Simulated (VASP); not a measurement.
These are PBE GGA, VASP's PBE PAW potentials (set 64) (plane waves; VASP 6.6.1) values and carry that method's errors.

VASP input:

### POSCAR
```
ZrS2
16.9473320
  0.2136835462   0.0000000000   0.0000000000
 -0.1068418321   0.1850554412   0.0000000000
  0.0000000000   0.0000000000   1.0000000000
Zr S
1 2
Cart
 -0.0000696609   0.0001176953   0.5000670000
 -0.0015098200   0.1220819998   0.5869080000
  0.1084211950   0.0628557461   0.4130250000
```

**INCAR**
```
ALGO = Normal
EDIFF = 1E-6
ENCUT = 300
GGA = PE
ISIF = 2
ISMEAR = 0
LASPH = .True.
LCHARG = .False.
LMAXMIX = 4
LREAL = .False.
LWAVE = .False.
NELM = 100
PREC = Accurate
SIGMA = 0.05
SYSTEM = ZrS2
```

### KPOINTS
```
Automatic mesh
0
Gamma
6 6 1
0 0 0
```

POTCAR, in this order: Zr_sv S (PBE.64 set). Program: vasp_std.

Output of the run:

OUTCAR:
```
 ion  position               nearest neighbor table
   1  1.000  0.001  0.500-   2 2.54   3 2.54   3 2.55   2 2.55   2 2.58   3 2.59
   2  0.323  0.660  0.587-   1 2.54   1 2.55   1 2.58
   3  0.677  0.340  0.413-   1 2.54   1 2.55   1 2.59
  LATTYP: Found a hexagonal cell.
 ALAT       =     3.6213660000
 C/A-ratio  =     4.6798175053
 Subroutine PRICEL returns:
 Original cell was already a primitive cell.
 Subroutine GETGRP returns: Found  1 space group operations
The static configuration has the point symmetry C_1 .
The dynamic configuration has the point symmetry C_1 .
 Subroutine INISYM returns: Found  1 space group operations
 Subroutine IBZKPT returns following result:
 Found     20 irreducible k-points:

 Following reciprocal coordinates:
            Coordinates               Weight
  0.000000  0.000000  0.000000      1.000000
  0.166667  0.000000  0.000000      2.000000
  0.000000  0.166667  0.000000      2.000000
 -0.166667  0.166667  0.000000      2.000000
  0.333333 -0.000000  0.000000      2.000000
  0.000000  0.333333  0.000000      2.000000
 -0.333333  0.333333  0.000000      2.000000
...
```

OSZICAR:
```
       N       E                     dE             d eps       ncg     rms          rms(c)
DAV:   1     0.127571458518E+03    0.12757E+03   -0.91288E+03   840   0.786E+02
DAV:   2    -0.991051700584E+01   -0.13748E+03   -0.13583E+03   864   0.222E+02
DAV:   3    -0.232183452497E+02   -0.13308E+02   -0.13290E+02  1232   0.622E+01
DAV:   4    -0.234666609051E+02   -0.24832E+00   -0.24823E+00   896   0.867E+00
DAV:   5    -0.234819746871E+02   -0.15314E-01   -0.15314E-01  1072   0.141E+00    0.170E+01
DAV:   6    -0.214558353384E+02    0.20261E+01   -0.84151E+00   808   0.162E+01    0.855E+00
DAV:   7    -0.213816572467E+02    0.74178E-01   -0.71182E-01   904   0.499E+00    0.311E+00
DAV:   8    -0.213863761302E+02   -0.47189E-02   -0.80854E-02   936   0.177E+00    0.828E-01
DAV:   9    -0.213844869858E+02    0.18891E-02   -0.67516E-03   960   0.609E-01    0.422E-01
DAV:  10    -0.213836447010E+02    0.84228E-03   -0.22028E-03   912   0.309E-01    0.151E-01
DAV:  11    -0.213835598637E+02    0.84837E-04   -0.11333E-04   936   0.749E-02    0.610E-02
DAV:  12    -0.213833477783E+02    0.21209E-03   -0.30167E-04   872   0.741E-02    0.272E-02
DAV:  13    -0.213834325407E+02   -0.84762E-04   -0.56371E-05   824   0.370E-02    0.148E-02
DAV:  14    -0.213835077064E+02   -0.75166E-04   -0.70280E-05   880   0.308E-02    0.269E-02
DAV:  15    -0.213835734667E+02   -0.65760E-04   -0.59012E-06   904   0.123E-02    0.777E-03
DAV:  16    -0.213836141197E+02   -0.40653E-04   -0.76341E-06   784   0.101E-02    0.164E-02
DAV:  17    -0.213836628683E+02   -0.48749E-04   -0.26021E-06   728   0.543E-03    0.444E-03
DAV:  18    -0.213837017619E+02   -0.38894E-04   -0.38673E-06   712   0.630E-03    0.425E-03
DAV:  19    -0.213837097637E+02   -0.80018E-05   -0.46648E-07   664   0.234E-03    0.191E-03
DAV:  20    -0.213837119552E+02   -0.21916E-05   -0.10071E-07   600   0.108E-03    0.349E-04
DAV:  21    -0.213837131689E+02   -0.12136E-05   -0.73564E-08   568   0.826E-04    0.104E-04
DAV:  22    -0.213837133010E+02   -0.13215E-06   -0.67102E-09   512   0.319E-04
   1 F= -.21383713E+02 E0= -.21383713E+02  d E =-.392915E-12
```

OUTCAR:
```
------------------------ aborting loop because EDIFF is reached ----------------------------------------
  FORCE on cell =-STRESS in cart. coord.  units (eV):
  Direction    XX          YY          ZZ          XY          YZ          ZX
  --------------------------------------------------------------------------------------
  Total        1.0541400      1.3526292      0.0040244     -0.1850983      0.4294903      0.5238705
  in kB        8.7746925     11.2593262      0.0334990     -1.5407641      3.5750905      4.3607136
  external PRESSURE =       6.6891726 kB  Pullay stress =       0.0000000 kB
  volume of cell :      192.48
      direct lattice vectors                 reciprocal lattice vectors
     3.621366000  0.000000000  0.000000000     0.276138893  0.159428899  0.000000000
    -1.810684000  3.136196000  0.000000000     0.000000000  0.318857622  0.000000000
     0.000000000  0.000000000 16.947332000     0.000000000  0.000000000  0.059006338
 POSITION                                       TOTAL-FORCE (eV/Angst)
 -----------------------------------------------------------------------------------
      3.62019      0.00199      8.47480         0.004246     -0.011415     -0.028800
     -0.02559      2.06896      9.94652         0.176024      0.152000      0.094131
      1.83745      1.06524      6.99967        -0.180269     -0.140585     -0.065331
 -----------------------------------------------------------------------------------
    total drift:                               -0.000046      0.000048      0.000014
  FREE ENERGIE OF THE ION-ELECTRON SYSTEM (eV)
  ---------------------------------------------------
  free  energy   TOTEN  =       -21.3837133010 eV

  energy  without entropy=      -21.3837133010  energy(sigma->0) =      -21.38371330
```
(Selected blocks of OUTCAR.)

At this cut-off the stress carries a Pulay error, which pulls relaxed volumes low. The cell holds a wide vacuum, so values per volume refer to the whole cell.

The cell is a sheet with vacuum, built from a generated structure.
